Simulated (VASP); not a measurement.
Method: PBE GGA, VASP's PBE PAW potentials (set 64) (plane waves; VASP 6.6.1).

Input for VASP

### POSCAR
```
BSi64
1.0
 10.9370747004   0.0000000000   0.0000000000
  0.0000000000  10.9370747004   0.0000000000
  0.0000000000   0.0000000000  10.9370747004
Si B
64 1
Cartesian
  5.4685373502   0.0000000000   0.0000000000
  6.8356716878   1.3671343376   1.3671343376
  8.2028060253   2.7342686751   0.0000000000
  9.5699403628   4.1014030126   1.3671343376
  8.2028060253   0.0000000000   2.7342686751
  9.5699403628   1.3671343376   4.1014030126
  0.0000000000   0.0000000000   0.0000000000
  1.3671343376   1.3671343376   1.3671343376
  2.7342686751   2.7342686751   0.0000000000
  4.1289097555   4.1063137592   1.3327263005
  5.4685373502   5.4685373502   0.0000000000
  6.8356716878   6.8356716878   1.3671343376
  8.2028060253   8.2028060253   0.0000000000
  9.5699403628   9.5699403628   1.3671343376
  2.7342686751   0.0000000000   2.7342686751
  4.1356798048   1.3777542371   4.0969078749
  5.4889131204   2.7837808123   2.7480384521
  6.7871657615   4.0651137988   4.1160368186
  8.2028060253   5.4685373502   2.7342686751
  9.5699403628   6.8356716878   4.1014030126
  5.4685373502   0.0000000000   5.4685373502
  6.8356716878   1.3671343376   6.8356716878
  8.2028060253   2.7342686751   5.4685373502
  9.5699403628   4.1014030126   6.8356716878
  8.2028060253   0.0000000000   8.2028060253
  9.5699403628   1.3671343376   9.5699403628
  0.0000000000   5.4685373502   0.0000000000
  1.3671343376   6.8356716878   1.3671343376
  2.7342686751   8.2028060253   0.0000000000
  4.1014030126   9.5699403628   1.3671343376
  0.0000000000   2.7342686751   2.7342686751
  1.3739043868   4.1024857830   4.1020811113
  2.7301782092   5.4729449913   2.7419793128
  4.0546142071   6.8052994313   4.0775273786
  5.4685373502   8.2028060253   2.7342686751
  6.8356716878   9.5699403628   4.1014030126
  0.0000000000   0.0000000000   5.4685373502
  1.3671343376   1.3671343376   6.8356716878
  2.6862002318   2.6951358218   5.4428899100
  4.1371016245   4.0521205540   6.7978731576
  5.4474834814   5.4725512566   5.4296888609
  6.8356716878   6.8356716878   6.8356716878
  8.2028060253   8.2028060253   5.4685373502
  9.5699403628   9.5699403628   6.8356716878
  2.7342686751   0.0000000000   8.2028060253
  4.1014030126   1.3671343376   9.5699403628
  5.4685373502   2.7342686751   8.2028060253
  6.8356716878   4.1014030126   9.5699403628
  8.2028060253   5.4685373502   8.2028060253
  9.5699403628   6.8356716878   9.5699403628
  0.0000000000   8.2028060253   2.7342686751
  1.3671343376   9.5699403628   4.1014030126
  0.0000000000   5.4685373502   5.4685373502
  1.3671343376   6.8356716878   6.8356716878
  2.7342686751   8.2028060253   5.4685373502
  4.1014030126   9.5699403628   6.8356716878
  0.0000000000   2.7342686751   8.2028060253
  1.3671343376   4.1014030126   9.5699403628
  2.7342686751   5.4685373502   8.2028060253
  4.1014030126   6.8356716878   9.5699403628
  5.4685373502   8.2028060253   8.2028060253
  6.8356716878   9.5699403628   9.5699403628
  0.0000000000   8.2028060253   8.2028060253
  1.3671343376   9.5699403628   9.5699403628
  4.0794741779   4.0832474686   4.1282207198
```

### KPOINTS
```
Automatic mesh
0
Gamma
1 1 1
0 0 0
```

### INCAR
```
GGA = PE
SIGMA = 0.05   ! width (eV)
NELECT = 258.0
PREC = Normal
ALGO = Fast
ISYM = 0
IBRION = 2   ! conjugate gradients
NELM = 100   ! most electronic steps
LASPH = T   ! aspherical one-centre terms
EDIFFG = -0.03   ! ionic stop
LCHARG = F
ISIF = 2   ! forces and stress, cell fixed
ISMEAR = 0   ! Gaussian
NELMIN = 4
LREAL = Auto   ! projection in real space or not
NSW = 60   ! most ionic steps
ENCUT = 400   ! plane-wave cut-off (eV)
LWAVE = T
EDIFF = 1E-5   ! SCF stop (eV)
SYSTEM = BSi64
```

POTCAR, in this order: Si B (PBE.64 set). Program: vasp_gam.

The run wrote:

OSZICAR:
```
       N       E                     dE             d eps       ncg     rms          rms(c)
DAV:   1     0.115297805725E+04    0.11530E+04   -0.96938E+04   324   0.114E+03
DAV:   2    -0.205148036364E+03   -0.13581E+04   -0.12751E+04   424   0.203E+02
DAV:   3    -0.351106481792E+03   -0.14596E+03   -0.13997E+03   392   0.605E+01
DAV:   4    -0.355300869438E+03   -0.41944E+01   -0.41680E+01   392   0.126E+01
DAV:   5    -0.355406044953E+03   -0.10518E+00   -0.10486E+00   384   0.205E+00    0.274E+01
RMM:   6    -0.351510759762E+03    0.38953E+01   -0.21131E+00   324   0.232E+00    0.167E+01
RMM:   7    -0.349619119441E+03    0.18916E+01   -0.59230E+00   324   0.402E+00    0.981E-01
RMM:   8    -0.349680531090E+03   -0.61412E-01   -0.53715E-01   324   0.148E+00    0.600E-01
RMM:   9    -0.349705780123E+03   -0.25249E-01   -0.13547E-01   329   0.705E-01    0.535E-01
RMM:  10    -0.349710644391E+03   -0.48643E-02   -0.21670E-02   324   0.320E-01    0.273E-01
RMM:  11    -0.349712240377E+03   -0.15960E-02   -0.80922E-03   324   0.191E-01    0.724E-02
RMM:  12    -0.349712406875E+03   -0.16650E-03   -0.19839E-03   355   0.935E-02    0.120E-01
RMM:  13    -0.349712479774E+03   -0.72899E-04   -0.45714E-04   326   0.395E-02    0.226E-01
RMM:  14    -0.349712398160E+03    0.81614E-04   -0.32380E-04   311   0.279E-02    0.547E-02
RMM:  15    -0.349712386126E+03    0.12034E-04   -0.18243E-04   283   0.178E-02    0.122E-01
RMM:  16    -0.349712396494E+03   -0.10368E-04   -0.20025E-05   212   0.884E-03    0.970E-02
RMM:  17    -0.349712395087E+03    0.14077E-05   -0.14913E-04   313   0.119E-02    0.164E-01
RMM:  18    -0.349712395930E+03   -0.84389E-06   -0.11739E-05   195   0.610E-03
   1 F= -.34971240E+03 E0= -.34971240E+03  d E =-.349712E+03
       N       E                     dE             d eps       ncg     rms          rms(c)
DAV:   1    -0.349882053345E+03   -0.16966E+00   -0.48132E+00   360   0.405E+00    0.109E+00
RMM:   2    -0.349905577014E+03   -0.23524E-01   -0.29250E-01   324   0.115E+00    0.426E-01
RMM:   3    -0.349907800928E+03   -0.22239E-02   -0.49809E-02   327   0.528E-01    0.182E-01
RMM:   4    -0.349908358085E+03   -0.55716E-03   -0.97867E-03   347   0.234E-01    0.116E-01
RMM:   5    -0.349908446746E+03   -0.88661E-04   -0.15364E-03   339   0.914E-02    0.192E-02
RMM:   6    -0.349908488646E+03   -0.41900E-04   -0.43379E-04   345   0.442E-02    0.104E-02
RMM:   7    -0.349908495361E+03   -0.67149E-05   -0.84026E-05   280   0.192E-02
   2 F= -.34990850E+03 E0= -.34990850E+03  d E =-.196099E+00
       N       E                     dE             d eps       ncg     rms          rms(c)
DAV:   1    -0.349910727609E+03   -0.22390E-02   -0.84411E-02   376   0.534E-01    0.145E-01
RMM:   2    -0.349911126263E+03   -0.39865E-03   -0.50609E-03   324   0.152E-01    0.552E-02
RMM:   3    -0.349911166514E+03   -0.40252E-04   -0.84841E-04   327   0.699E-02    0.235E-02
RMM:   4    -0.349911175978E+03   -0.94641E-05   -0.16457E-04   334   0.311E-02    0.142E-02
RMM:   5    -0.349911177680E+03   -0.17015E-05   -0.25460E-05   218   0.120E-02
   3 F= -.34991118E+03 E0= -.34991118E+03  d E =-.198782E+00
       N       E                     dE             d eps       ncg     rms          rms(c)
DAV:   1    -0.349932691773E+03   -0.21516E-01   -0.35144E-01   352   0.116E+00    0.317E-01
RMM:   2    -0.349934253356E+03   -0.15616E-02   -0.19778E-02   324   0.308E-01    0.119E-01
RMM:   3    -0.349934498443E+03   -0.24509E-03   -0.35906E-03   327   0.143E-01    0.571E-02
RMM:   4    -0.349934539508E+03   -0.41066E-04   -0.69104E-04   340   0.650E-02    0.287E-02
RMM:   5    -0.349934550535E+03   -0.11027E-04   -0.13836E-04   328   0.283E-02    0.775E-03
RMM:   6    -0.349934553460E+03   -0.29250E-05   -0.28895E-05   218   0.128E-02
   4 F= -.34993455E+03 E0= -.34993455E+03  d E =-.233758E-01
       N       E                     dE             d eps       ncg     rms          rms(c)
DAV:   1    -0.349938829543E+03   -0.42790E-02   -0.19358E-01   352   0.860E-01    0.237E-01
RMM:   2    -0.349939686917E+03   -0.85737E-03   -0.10992E-02   324   0.230E-01    0.881E-02
RMM:   3    -0.349939826302E+03   -0.13939E-03   -0.19997E-03   328   0.106E-01    0.431E-02
RMM:   4    -0.349939847812E+03   -0.21509E-04   -0.37585E-04   340   0.482E-02    0.216E-02
RMM:   5    -0.349939853768E+03   -0.59569E-05   -0.73894E-05   304   0.208E-02
   5 F= -.34993985E+03 E0= -.34993985E+03  d E =-.286761E-01
       N       E                     dE             d eps       ncg     rms          rms(c)
DAV:   1    -0.349946526415E+03   -0.66786E-02   -0.14843E-01   332   0.744E-01    0.188E-01
RMM:   2    -0.349947158271E+03   -0.63186E-03   -0.73034E-03   324   0.195E-01    0.747E-02
RMM:   3    -0.349947243328E+03   -0.85057E-04   -0.13044E-03   327   0.895E-02    0.356E-02
RMM:   4    -0.349947260675E+03   -0.17347E-04   -0.24860E-04   340   0.404E-02    0.175E-02
RMM:   5    -0.349947264815E+03   -0.41392E-05   -0.47977E-05   254   0.172E-02
   6 F= -.34994726E+03 E0= -.34994726E+03  d E =-.741105E-02
       N       E                     dE             d eps       ncg     rms          rms(c)
DAV:   1    -0.349948738077E+03   -0.14774E-02   -0.73886E-02   352   0.525E-01    0.133E-01
RMM:   2    -0.349949057109E+03   -0.31903E-03   -0.36745E-03   324   0.138E-01    0.524E-02
RMM:   3    -0.349949101546E+03   -0.44437E-04   -0.66193E-04   327   0.638E-02    0.254E-02
RMM:   4    -0.349949110575E+03   -0.90295E-05   -0.12678E-04   337   0.288E-02    0.124E-02
RMM:   5    -0.349949112556E+03   -0.19806E-05   -0.23107E-05   207   0.125E-02
   7 F= -.34994911E+03 E0= -.34994911E+03  d E =-.925879E-02
       N       E                     dE             d eps       ncg     rms          rms(c)
DAV:   1    -0.349951795011E+03   -0.26844E-02   -0.94644E-02   336   0.602E-01    0.141E-01
RMM:   2    -0.349952156472E+03   -0.36146E-03   -0.43075E-03   324   0.150E-01    0.574E-02
RMM:   3    -0.349952201962E+03   -0.45490E-04   -0.79018E-04   327   0.698E-02    0.267E-02
RMM:   4    -0.349952213884E+03   -0.11922E-04   -0.15944E-04   337   0.319E-02    0.135E-02
RMM:   5    -0.349952216399E+03   -0.25150E-05   -0.29407E-05   221   0.138E-02
   8 F= -.34995222E+03 E0= -.34995222E+03  d E =-.310384E-02
       N       E                     dE             d eps       ncg     rms          rms(c)
DAV:   1    -0.349952374695E+03   -0.16081E-03   -0.95490E-03   368   0.191E-01    0.447E-02
RMM:   2    -0.349952412610E+03   -0.37915E-04   -0.44566E-04   324   0.484E-02    0.181E-02
RMM:   3    -0.349952417875E+03   -0.52642E-05   -0.83864E-05   327   0.228E-02    0.883E-03
RMM:   4    -0.349952419115E+03   -0.12407E-05   -0.16147E-05   195   0.105E-02
   9 F= -.34995242E+03 E0= -.34995242E+03  d E =-.330656E-02
       N       E                     dE             d eps       ncg     rms          rms(c)
DAV:   1    -0.349953343169E+03   -0.92529E-03   -0.35651E-02   328   0.382E-01    0.759E-02
RMM:   2    -0.349953444795E+03   -0.10163E-03   -0.13127E-03   324   0.835E-02    0.335E-02
RMM:   3    -0.349953462372E+03   -0.17576E-04   -0.26003E-04   327   0.390E-02    0.158E-02
RMM:   4    -0.349953467292E+03   -0.49202E-05   -0.55351E-05   278   0.180E-02
  10 F= -.34995347E+03 E0= -.34995347E+03  d E =-.104818E-02
```

OUTCAR:
```
------------------------ aborting loop because EDIFF is reached ----------------------------------------
  FORCE on cell =-STRESS in cart. coord.  units (eV):
  Direction    XX          YY          ZZ          XY          YZ          ZX
  --------------------------------------------------------------------------------------
  Total       -2.2066690     -2.1948797     -2.1949877      0.0432099     -0.0132889     -0.0441387
  in kB       -2.7023664     -2.6879289     -2.6880611      0.0529164     -0.0162741     -0.0540539
  external PRESSURE =      -2.6927854 kB  Pullay stress =       0.0000000 kB
  volume of cell :     1308.29
      direct lattice vectors                 reciprocal lattice vectors
    10.937074700  0.000000000  0.000000000     0.091432127  0.000000000  0.000000000
     0.000000000 10.937074700  0.000000000     0.000000000  0.091432127  0.000000000
     0.000000000  0.000000000 10.937074700     0.000000000  0.000000000  0.091432127
 POSITION                                       TOTAL-FORCE (eV/Angst)
 -----------------------------------------------------------------------------------
      5.46961     10.93299     10.93148        -0.003983     -0.003483     -0.002080
      6.84294      1.35805      1.35843        -0.004239     -0.000639      0.001986
      8.20437      2.73301     10.93195         0.001304     -0.003398      0.002917
      9.56929      4.10107      1.35999         0.003051     -0.001837      0.007141
      8.20482     10.93192      2.73250        -0.002376      0.008553     -0.001786
      9.56652      1.36249      4.09984         0.011024     -0.000360      0.001861
     10.93247     10.93249     10.93248        -0.002268     -0.002586     -0.007549
      1.36170      1.35996      1.35539         0.000358     -0.001287     -0.003531
      2.72604      2.72470     10.92149         0.003361      0.001464      0.005269
      4.10253      4.10344      1.33097         0.009120     -0.003869      0.009279
      5.47986      5.48116     10.91987        -0.012570     -0.014398      0.005202
      6.84295      6.84302      1.35843         0.005142     -0.003960      0.004018
      8.20772      8.20725     10.93405        -0.006943     -0.000921     -0.003989
      9.57022      9.57066      1.36429        -0.001974     -0.005396      0.000281
      2.72288     10.92287      2.71944         0.006938      0.015525      0.003300
      4.10638      1.33708      4.09159        -0.005779     -0.000210      0.003089
      5.44199      2.76881      2.75690        -0.014408      0.017011      0.012725
      6.86666      4.10151      4.10001         0.004355     -0.004841     -0.003917
      8.21634      5.47844      2.72349        -0.010368      0.002907     -0.013137
      9.57081      6.83971      4.10040         0.001785     -0.013887     -0.005154
      5.47994     10.92645      5.47751        -0.007791      0.005498     -0.002648
      6.84786      1.35495      6.84424         0.000277      0.000665     -0.012341
      8.21474      2.72386      5.47958        -0.003605      0.001100     -0.009004
      9.57060      4.10148      6.83838         0.001503      0.000627     -0.008738
      8.21024     10.92818      8.20970        -0.007729      0.007009      0.000454
      9.57010      1.36373      9.57030        -0.002727     -0.005073     -0.003106
     10.93026      5.46993     10.92876         0.002142     -0.006359      0.003915
      1.35402      6.84315      1.35555         0.006059     -0.008998      0.013765
      2.73245      8.20196     10.93098         0.001516      0.010062      0.002150
      4.10141      9.56691      1.35842        -0.007185      0.007716      0.009043
     10.92383      2.72030      2.72032         0.008235      0.001197     -0.002895
      1.33678      4.10095      4.09443         0.006232      0.001036      0.002797
      2.76248      5.43872      2.75385         0.019503     -0.006204      0.018599
      4.09498      6.86470      4.09535         0.004319      0.005979     -0.002524
      5.47702      8.21451      2.72292         0.003920     -0.009944     -0.008082
      6.83882      9.56881      4.10011        -0.010378      0.000493      0.000431
     10.92778     10.92997      5.46800         0.002368      0.001011     -0.006527
      1.35046      1.34887      6.85112        -0.004525      0.000110     -0.012802
      2.75545      2.75037      5.43702         0.007833      0.012775     -0.000914
      4.10063      4.09549      6.85746         0.011337      0.005810      0.008913
      5.43690      5.44097      5.43116        -0.002372     -0.013124     -0.003696
      6.83988      6.84227      6.84339         0.007831     -0.000745      0.002119
      8.20389      8.20318      5.46843         0.000607      0.003861      0.000415
      9.56830      9.56412      6.84045         0.000793      0.003471      0.001871
      2.73438     10.92971      8.20654         0.001523     -0.001167      0.005149
      4.10154      1.36176      9.56636        -0.007426      0.000993      0.004894
      5.48115      2.71935      8.21092        -0.007023      0.008303     -0.007427
      6.83916      4.10161      9.56605        -0.007279     -0.005688      0.001970
      8.20425      5.46865      8.20345         0.010150      0.000154      0.002458
      9.56634      6.83958      9.56744        -0.000096      0.000393     -0.004636
     10.93323      8.20687      2.73255         0.002220     -0.000243      0.004073
      1.36264      9.57069      4.10050        -0.004906      0.000867     -0.006565
     10.92722      5.47833      5.47776         0.001306     -0.009435     -0.008827
      1.35992      6.84320      6.84149         0.002671     -0.004052     -0.005420
      2.72255      8.21541      5.47679         0.006322     -0.007922     -0.002802
      4.10128      9.56989      6.83619         0.003489      0.002054     -0.001864
     10.93264      2.73465      8.20683        -0.004374      0.003065      0.003913
      1.36368      4.10109      9.56820         0.006410      0.002786     -0.003793
      2.72390      5.47521      8.20867        -0.000684      0.010855      0.001557
      4.10157      6.83910      9.56330        -0.008460     -0.010228      0.003968
      5.46883      8.20726      8.20427        -0.000263      0.006311      0.002172
      6.83898      9.56820      9.57109         0.002026      0.000954     -0.009303
     10.93350      8.20455      8.20729        -0.001774      0.003783     -0.001225
      1.36271      9.56799      9.57103        -0.005954     -0.001345     -0.009332
      4.07590      4.07983      4.14745        -0.007571     -0.002801      0.023921
 -----------------------------------------------------------------------------------
    total drift:                               -0.005639     -0.015713     -0.029649
  FREE ENERGIE OF THE ION-ELECTRON SYSTEM (eV)
  ---------------------------------------------------
  free  energy   TOTEN  =      -349.9534672918 eV

  energy  without entropy=     -349.9534672918  energy(sigma->0) =     -349.95346729

 reached required accuracy - stopping structural energy minimisation
```
(Selected blocks of OUTCAR.)

CONTCAR:
```
BSi64
   1.00000000000000
    10.9370747004000002    0.0000000000000000    0.0000000000000000
     0.0000000000000000   10.9370747004000002    0.0000000000000000
     0.0000000000000000    0.0000000000000000   10.9370747004000002
  Si              B
    64     1
Direct
     0.5000982175548372    0.9996268533738233    0.9994888388457693
     0.6256643842060265    0.1241697868370623    0.1242039309976767
     0.7501428609726688    0.2498851455408760    0.9995315679986252
     0.8749407055860542    0.3749692621240145    0.1243467974364846
     0.7501843865529324    0.9995287686946461    0.2498378511387130
     0.8746872773938563    0.1245752675348325    0.3748568086213360
     0.9995786496882283    0.9995809640712813    0.9995800928790827
     0.1245028316586745    0.1243438401070146    0.1239263831893492
     0.2492477786193277    0.2491247525509601    0.9985753211373608
     0.3751028744171048    0.3751860697567453    0.1216932982711719
     0.5010351390045863    0.5011543424946877    0.9984273634185069
     0.6256658012801321    0.6256717358451901    0.1242043037536149
     0.7504494490820456    0.7504064127156279    0.9997234504775103
     0.8750255737930044    0.8750659811555068    0.1247402355610066
     0.2489587750346100    0.9987008110065279    0.2486441959903072
     0.3754552825061866    0.1222524126668339    0.3741027544741056
     0.4975726410689813    0.2531578841402049    0.2520694770655034
     0.6278333248039285    0.3750099535458710    0.3748729191982139
     0.7512374361158417    0.5009053217417268    0.2490148742382946
     0.8750793810368973    0.6253688017514974    0.3749082151901624
     0.5010424580861081    0.9990283431453680    0.5008204065060833
     0.6261146906350209    0.1238862551492973    0.6257835950933500
     0.7510913187076098    0.2490484497113929    0.5010099655293070
     0.8750605779026827    0.3750073696684709    0.6252478883161253
     0.7506792882968114    0.9991870952391130    0.7506299384157603
     0.8750145313092750    0.1246886138781168    0.8750326773172373
     0.9993769104756345    0.5001274828779213    0.9992394592095253
     0.1238006718411127    0.6256838241842813    0.1239406906617624
     0.2498335576346515    0.7499225737280497    0.9994427023829660
     0.3750003713913800    0.8747228277160496    0.1242034607670148
     0.9987885786471670    0.2487226655486886    0.2487247830277320
     0.1222243341385477    0.3749587812726625    0.3743622745774486
     0.2525790549161905    0.4972734535457448    0.2517900410878121
     0.3744131865438871    0.6276539464326609    0.3744466257369322
     0.5007755045091078    0.7510702419980769    0.2489627710758619
     0.6252875279125849    0.8748967150887478    0.3748820511396314
     0.9991497569567882    0.9993506242400205    0.4999512346716000
     0.1234751037142715    0.1233305063555656    0.6264121300134535
     0.2519364184186213    0.2514723845515307    0.4971186681374846
     0.3749297101867618    0.3744590354381787    0.6269919583151046
     0.4971071575657420    0.4974796195519531    0.4965828022029323
     0.6253845438087623    0.6256036272518779    0.6257058740119521
     0.7500988777400884    0.7500342411468244    0.4999904195709709
     0.8748499004444625    0.8744677033588194    0.6254370387593495
     0.2500101378021641    0.9993268701967114    0.7503415671050880
     0.3750129134985579    0.1245085994099508    0.8746730117020266
     0.5011532216056558    0.2486357557284449    0.7507414668286330
     0.6253190927083910    0.3750186502330812    0.8746446252147660
     0.7501324301082961    0.5000107198793390    0.7500585574649637
     0.8746711985675032    0.6253576215539912    0.8747710843419229
     0.9996484349977911    0.7503713728985514    0.2498427373190274
     0.1245891702666505    0.8750685207637228    0.3749174367945363
     0.9990991933144421    0.5008953735977556    0.5008433277095358
     0.1243407553177489    0.6256881154417188    0.6255322860031258
     0.2489285216582147    0.7511524817586314    0.5007549200642137
     0.3749889236888651    0.8749952437569849    0.6250469693283763
     0.9995941090634054    0.2500348149194648    0.7503678012139192
     0.1246845356373375    0.3749712162753336    0.8748412916834420
     0.2490522271463374    0.5006103711333348    0.7505362045234911
     0.3750155673459791    0.6253135005039168    0.8743930407707267
     0.5000264969800485    0.7504074557173149    0.7501342711883959
     0.6253023637529607    0.8748407592991055    0.8751049618648443
     0.9996730495332997    0.7501597285114935    0.7504100604393396
     0.1245952623190147    0.8748219618884377    0.8750994964347804
     0.3726685925281481    0.3730271177983728    0.3792097455946486
```

At this cut-off the stress carries a Pulay error, which pulls relaxed volumes low. The cell is charged, with a uniform compensating background. The supercell is sampled at Γ alone, which is coarse: total energies, pressure and levels can be off, energies of defects by several tenths of an eV.

The cell is a supercell with a defect, built from Si (diamond): B_i, charge +1, with the boron near the tetrahedral interstitial site. This is a local minimum search from one start: substitutional boron beside a silicon interstitial, which is known to be lower in energy, was not tried here. The run is not spin-polarised, so no state with unpaired spins was tried.
